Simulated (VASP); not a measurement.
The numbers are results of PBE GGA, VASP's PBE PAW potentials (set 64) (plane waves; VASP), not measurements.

VASP input:

KPOINTS:
```
kpoints
0
G
7 7 7
```

**INCAR**
```
LMAXMIX=4   # l cut-off of mixed one-centre charges
ENCUT=500   # plane-wave cut-off (eV)
ALGO=Normal   # blocked Davidson
LWAVE=.FALSE.
SIGMA=0.05   # width (eV)
LCHARG=.TRUE.
LREAL=.FALSE.   # projection in real space or not
LASPH=.TRUE.   # aspherical one-centre terms
GGA=PE   # PBE
SYSTEM=ScCuO2
NELM=100
EDIFF=1E-6   # SCF stop (eV)
ISMEAR=0   # Gaussian
PREC=Accurate
```

POSCAR:
```
ScCuO2
1
    1.6232297353     0.9371725509     5.7348098290
   -1.6232297353     0.9371725509     5.7348098290
   -0.0000000000    -1.8743440867     5.7348098276
Sc Cu O
1 1 2
Direct
  0.5000000000   0.5000000000   0.5000000000
  1.0000000000   1.0000000000   1.0000000000
  0.8928147443   0.8928147443   0.8928147443
  0.1071852557   0.1071852557   0.1071852557
```

POTCAR, in this order: Sc_sv Cu O (PBE.64 set). Program: vasp_std.

The resulting files:

File OSZICAR:
```
       N       E                     dE             d eps       ncg     rms          rms(c)
DAV:   1     0.446016174743E+03    0.44602E+03   -0.16764E+04  1848   0.202E+03
DAV:   2     0.377152103356E+02   -0.40830E+03   -0.39878E+03  1904   0.542E+02
DAV:   3    -0.334409604617E+02   -0.71156E+02   -0.69252E+02  3157   0.225E+02
DAV:   4    -0.368790190856E+02   -0.34381E+01   -0.33332E+01  2921   0.468E+01
DAV:   5    -0.369311543573E+02   -0.52135E-01   -0.52000E-01  2786   0.640E+00    0.198E+01
DAV:   6    -0.314291858227E+02    0.55020E+01   -0.64445E+01  3070   0.126E+02    0.113E+01
DAV:   7    -0.293181312222E+02    0.21111E+01   -0.10366E+01  2344   0.120E+02    0.517E+00
DAV:   8    -0.294376267648E+02   -0.11950E+00   -0.25961E+00  2645   0.134E+01    0.274E+00
DAV:   9    -0.294022390816E+02    0.35388E-01   -0.38248E-01  3106   0.774E+00    0.871E-01
DAV:  10    -0.293945801949E+02    0.76589E-02   -0.91267E-02  3101   0.607E+00    0.401E-01
DAV:  11    -0.293937730881E+02    0.80711E-03   -0.12576E-02  3124   0.251E+00    0.123E-01
DAV:  12    -0.293936899069E+02    0.83181E-04   -0.22169E-03  2897   0.575E-01    0.437E-02
DAV:  13    -0.293936861894E+02    0.37175E-05   -0.21789E-04  2943   0.374E-01    0.190E-02
DAV:  14    -0.293936838631E+02    0.23264E-05   -0.65491E-05  3004   0.174E-01    0.645E-03
DAV:  15    -0.293936833733E+02    0.48975E-06   -0.47985E-06  1937   0.371E-02
   1 F= -.29393683E+02 E0= -.29393683E+02  d E =-.484272E-24
```

**OUTCAR**
```
------------------------ aborting loop because EDIFF is reached ----------------------------------------
  FORCE on cell =-STRESS in cart. coord.  units (eV):
  Direction    XX          YY          ZZ          XY          YZ          ZX
  --------------------------------------------------------------------------------------
  Total        0.0279424      0.0279424      0.0077771      0.0000000      0.0000000     -0.0000000
  in kB        0.8552731      0.8552733      0.2380460      0.0000000      0.0000000     -0.0000000
  external PRESSURE =       0.6495308 kB  Pullay stress =       0.0000000 kB
  volume of cell :       52.34
      direct lattice vectors                 reciprocal lattice vectors
     1.623229735  0.937172551  5.734809829     0.308027871  0.177839958  0.058124556
    -1.623229735  0.937172551  5.734809829    -0.308027871  0.177839958  0.058124556
     0.000000000 -1.874344087  5.734809828     0.000000000 -0.355679915  0.058124587
 POSITION                                       TOTAL-FORCE (eV/Angst)
 -----------------------------------------------------------------------------------
      0.00000      0.00000      8.60221         0.000000      0.000000     -0.000000
      0.00000      0.00000      0.00000        -0.000000      0.000000     -0.000000
      0.00000      0.00000     15.36037         0.000000     -0.000000     -0.017636
      0.00000      0.00000      1.84406         0.000000      0.000000      0.017636
 -----------------------------------------------------------------------------------
    total drift:                               -0.000000      0.000000     -0.000000
  FREE ENERGIE OF THE ION-ELECTRON SYSTEM (eV)
  ---------------------------------------------------
  free  energy   TOTEN  =       -29.3936833733 eV

  energy  without entropy=      -29.3936833733  energy(sigma->0) =      -29.39368337
```
(Selected blocks of OUTCAR.)

The structure comes from a computed database's ScCuO2 entry (R-3m); how it stands against other phases isn't given here. It was relaxed first.
